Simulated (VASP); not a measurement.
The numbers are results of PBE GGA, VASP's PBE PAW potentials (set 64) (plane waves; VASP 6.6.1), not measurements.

VASP input:

### INCAR
```
# general
SYSTEM  = W16S
PREC    = Normal
ENCUT   = 400
LREAL   = F
LASPH   = T

# electronic loop
EDIFF   = 1E-6
NELM    = 100
NELMIN  = 4
ALGO    = Normal
LMAXMIX = 6

# smearing
ISMEAR  = 1
SIGMA   = 0.1

# functional
GGA     = PE

# output
LWAVE   = F
LCHARG  = F
LORBIT  = 11
LVHAR   = T

# other
LDIPOL  = T
IDIPOL  = 3
DIPOL   = 0.5 0.5 0.5
```

File POSCAR:
```
W16S
1
    6.3448992463     0.0000000000     0.0000000000
    3.1724496231     4.4865214264     0.0000000000
    0.0000000000     0.0000000000    20.7849381959
W S
16 1
Direct
  0.7504355456   0.4996739189   0.3416062683
  0.2506142419   0.4999812911   0.3419723092
  0.7493857581   0.0000187089   0.3419723092
  0.2495644544   0.0003260811   0.3416062683
  0.9995508419   0.0008419806   0.4456248029
  0.4997481507   0.9999878937   0.4458499109
  0.0004491581   0.4991580194   0.4456248029
  0.5002518493   0.5000121063   0.4458499109
  0.7518570466   0.4964519541   0.5546361404
  0.2490435672   0.5050323017   0.5540940023
  0.7509564328   0.9949676983   0.5540940023
  0.2481429534   0.0035480459   0.5546361404
  0.0012464617   0.9922557429   0.6622194432
  0.5048627233   0.9949118287   0.6570488408
  0.9987535383   0.5077442571   0.6622194432
  0.4951372767   0.5050881713   0.6570488408
  0.0000000000   0.2500000000   0.7525105638
```

File KPOINTS:
```
kpoints
0
gamma
 5 6 1
```

POTCAR, in this order: W S (PBE.64 set). Program: vasp_std. Read from the step before: WAVECAR.

Output

**OUTCAR**
```
 ion  position               nearest neighbor table
   1  0.750  0.500  0.342-   7 2.68   8 2.69   4 2.74   3 2.75   3 2.75   4 2.75   5 3.11   6 3.12
                             2 3.17   2 3.17
   2  0.251  0.500  0.342-   7 2.68   8 2.68   3 2.74   4 2.75   4 2.75   3 2.75   5 3.11   6 3.11
                             1 3.17   1 3.17
   3  0.749  0.000  0.342-   5 2.68   6 2.68   2 2.74   1 2.75   1 2.75   2 2.75   7 3.11   8 3.11
                             4 3.17   4 3.17
   4  0.250  0.000  0.342-   5 2.68   6 2.69   1 2.74   2 2.75   2 2.75   1 2.75   7 3.11   8 3.12
                             3 3.17   3 3.17
   5  1.000  0.001  0.446-   3 2.68   4 2.68   7 2.74   8 2.74   8 2.75   7 2.75  11 2.76  12 2.77
                             1 3.11   2 3.11  10 3.17   6 3.17   6 3.17   9 3.17
   6  0.500  1.000  0.446-   3 2.68   4 2.69   7 2.74   8 2.75  11 2.75   8 2.75   7 2.75  12 2.76
                             2 3.11   1 3.12   5 3.17   5 3.17  10 3.19   9 3.20
   7  0.000  0.499  0.446-   2 2.68   1 2.68   5 2.74   6 2.74   6 2.75   5 2.75  10 2.76   9 2.77
                             4 3.11   3 3.11  11 3.17   8 3.17   8 3.17  12 3.17
   8  0.500  0.500  0.446-   2 2.68   1 2.69   5 2.74   6 2.75  10 2.75   6 2.75   5 2.75   9 2.76
                             3 3.11   4 3.12   7 3.17   7 3.17  11 3.19  12 3.20
   9  0.752  0.496  0.555-  16 2.66  12 2.72  11 2.74  15 2.75  11 2.76   8 2.76   7 2.77  12 2.77
                            14 3.09  10 3.16   5 3.17  13 3.18  10 3.18   6 3.20
  10  0.249  0.505  0.554-  16 2.65  11 2.72  12 2.74  15 2.75   8 2.75  12 2.76   7 2.76  11 2.77
                            14 3.13  13 3.14   9 3.16   5 3.17   9 3.18   6 3.19
  11  0.751  0.995  0.554-  14 2.65  10 2.72   9 2.74  13 2.75   6 2.75   9 2.76   5 2.76  10 2.77
                            16 3.13  15 3.14  12 3.16   7 3.17  12 3.18   8 3.19
  12  0.248  0.004  0.555-  14 2.66   9 2.72  10 2.74  13 2.75  10 2.76   6 2.76   5 2.77   9 2.77
                            16 3.09  11 3.16   7 3.17  15 3.18  11 3.18   8 3.20
  13  0.001  0.992  0.662-  17 2.35  15 2.67  16 2.70  11 2.75  12 2.75  16 2.80  15 2.82  10 3.14
                            14 3.14   9 3.18  14 3.21
  14  0.505  0.995  0.657-  11 2.65  12 2.66  15 2.70  16 2.73  16 2.77  15 2.80   9 3.09  10 3.13
                            13 3.14  13 3.21
  15  0.999  0.508  0.662-  17 2.35  13 2.67  14 2.70  10 2.75   9 2.75  14 2.80  13 2.82  11 3.14
                            16 3.14  12 3.18  16 3.21
  16  0.495  0.505  0.657-  10 2.65   9 2.66  13 2.70  14 2.73  14 2.77  13 2.80  12 3.09  11 3.13
                            15 3.14  15 3.21
  17  0.000  0.250  0.753-  13 2.35  15 2.35
  LATTYP: Found a base centered orthorhombic cell.
 ALAT       =     6.3448992463
 B/A-ratio  =     1.4142136076
 C/A-ratio  =     3.2758500000
 Subroutine PRICEL returns:
 Original cell was already a primitive cell.
 Subroutine GETGRP returns: Found  2 space group operations
The static configuration has the point symmetry C_1 .
 The point group associated with its full space group is C_2 .
The dynamic configuration has the point symmetry C_1 .
 Subroutine INISYM returns: Found  2 space group operations
 Subroutine IBZKPT returns following result:
 Found     16 irreducible k-points:

 Following reciprocal coordinates:
            Coordinates               Weight
  0.000000  0.000000  0.000000      1.000000
  0.200000 -0.000000  0.000000      2.000000
  0.400000 -0.000000  0.000000      2.000000
  0.000000  0.166667  0.000000      2.000000
  0.200000  0.166667  0.000000      2.000000
  0.400000  0.166667  0.000000      2.000000
 -0.400000  0.166667  0.000000      2.000000
 -0.200000  0.166667  0.000000      2.000000
  0.000000  0.333333  0.000000      2.000000
  0.200000  0.333333  0.000000      2.000000
  0.400000  0.333333  0.000000      2.000000
 -0.400000  0.333333  0.000000      2.000000
 -0.200000  0.333333  0.000000      2.000000
  0.000000  0.500000  0.000000      1.000000
  0.200000  0.500000  0.000000      2.000000
  0.400000  0.500000  0.000000      2.000000
   k-points           NKPTS =     16   k-points in BZ     NKDIM =     16   number of bands    NBANDS=     61
   number of dos      NEDOS =    301   number of ions     NIONS =     17
   total plane-waves  NPLWV =  96768
   dimension x,y,z NGX =    32 NGY =   28 NGZ =  108
   dimension x,y,z NGXF=    64 NGYF=   56 NGZF=  216
   ions per type =              16   1
   PREC   = normal    normal or accurate (medium, high low for compatibility)
   ISTART =      1    job   : 0-new  1-cont  2-samecut
   ICHARG =      0    charge: 1-file 2-atom 10-const
...
```

OSZICAR:
```
       N       E                     dE             d eps       ncg     rms          rms(c)
DAV:   1    -0.203189165857E+03   -0.20319E+03   -0.22907E-04  3632   0.503E-02    0.323E-02
DAV:   2    -0.203196662282E+03   -0.74964E-02   -0.29836E-02  3840   0.560E-01    0.365E-01
DAV:   3    -0.203189050208E+03    0.76121E-02   -0.25169E-02  3856   0.521E-01    0.227E-02
DAV:   4    -0.203189102750E+03   -0.52542E-04   -0.56490E-04  3000   0.673E-02    0.676E-03
DAV:   5    -0.203189106559E+03   -0.38098E-05   -0.39592E-05  3080   0.180E-02    0.645E-03
DAV:   6    -0.203189106403E+03    0.15674E-06   -0.34535E-06  1760   0.649E-03
   1 F= -.20318911E+03 E0= -.20318634E+03  d E =-.830756E-02
```

**OUTCAR**
```
------------------------ aborting loop because EDIFF is reached ----------------------------------------
  FORCE on cell =-STRESS in cart. coord.  units (eV):
  Direction    XX          YY          ZZ          XY          YZ          ZX
  --------------------------------------------------------------------------------------
  Total      -17.3345568     -8.3399388     -0.5815636      1.1679616      0.0000000      0.0000000
  in kB      -46.9396784    -22.5834471     -1.5747972      3.1626850      0.0000000      0.0000000
  external PRESSURE =     -23.6993076 kB  Pullay stress =       0.0000000 kB
  volume of cell :      591.67
      direct lattice vectors                 reciprocal lattice vectors
     6.344899246  0.000000000  0.000000000     0.157606916 -0.111444915  0.000000000
     3.172449623  4.486521426  0.000000000     0.000000000  0.222889830  0.000000000
     0.000000000  0.000000000 20.784938196     0.000000000  0.000000000  0.048111762
 POSITION                                       TOTAL-FORCE (eV/Angst)
 -----------------------------------------------------------------------------------
      6.34663      2.24180      7.10027        -0.000567      0.001567      0.018430
      3.17629      2.24318      7.10787        -0.004513      0.001695      0.009569
      4.75484      0.00008      7.10787         0.004513     -0.001695      0.009569
      1.58450      0.00146      7.10027         0.000567     -0.001567      0.018430
      6.34472      0.00378      9.26228         0.007728      0.007717      0.005764
      6.34326      4.48647      9.26696        -0.006693      0.000759     -0.003376
      1.58640      2.23948      9.26228        -0.007728     -0.007717      0.005764
      4.76031      2.24332      9.26696         0.006693     -0.000759     -0.003376
      6.34543      2.22734     11.52808         0.002974     -0.006395     -0.002578
      3.18235      2.26584     11.51681        -0.003386     -0.003216      0.005652
      7.92123      4.46394     11.51681         0.003386      0.003216      0.005652
      1.58570      0.01592     11.52808        -0.002974      0.006395     -0.002578
      3.15579      4.45178     13.76419        -0.005843     -0.011807     -0.025578
      6.35961      4.46369     13.65672        -0.000514      0.005824      0.003637
      7.94778      2.27801     13.76419         0.005843      0.011807     -0.025578
      4.74396      2.26609     13.65672         0.000514     -0.005824      0.003637
      0.79311      1.12163     15.64089        -0.000000      0.000000     -0.023038
 -----------------------------------------------------------------------------------
    total drift:                                0.000000      0.000000     -0.000517
  FREE ENERGIE OF THE ION-ELECTRON SYSTEM (eV)
  ---------------------------------------------------
  free  energy   TOTEN  =      -203.1891064027 eV

  energy  without entropy=     -203.1807988425  energy(sigma->0) =     -203.18633722

 total charge

# of ion       s       p       d       tot
------------------------------------------
    1        0.682   0.544   4.063   5.289
    2        0.683   0.547   4.065   5.295
    3        0.683   0.547   4.065   5.295
    4        0.682   0.544   4.063   5.289
    5        0.682   0.704   4.201   5.587
    6        0.683   0.708   4.200   5.591
    7        0.682   0.704   4.201   5.587
    8        0.683   0.708   4.200   5.591
    9        0.677   0.698   4.184   5.560
   10        0.681   0.707   4.195   5.583
   11        0.681   0.707   4.195   5.583
   12        0.677   0.698   4.184   5.560
   13        0.671   0.637   4.143   5.451
   14        0.676   0.544   4.102   5.323
   15        0.671   0.637   4.143   5.451
   16        0.676   0.544   4.102   5.323
   17        1.364   2.311   0.000   3.674
--------------------------------------------------
tot         12.235  12.490  66.309  91.034
```
(Selected blocks of OUTCAR.)

The cell is a thin slab with vacuum, built from W (bcc): (110) face, S adsorbed on the short bridge between two W atoms. The cell's twofold axis holds S at this site, which need not be the most stable one: the hollow may lie lower.
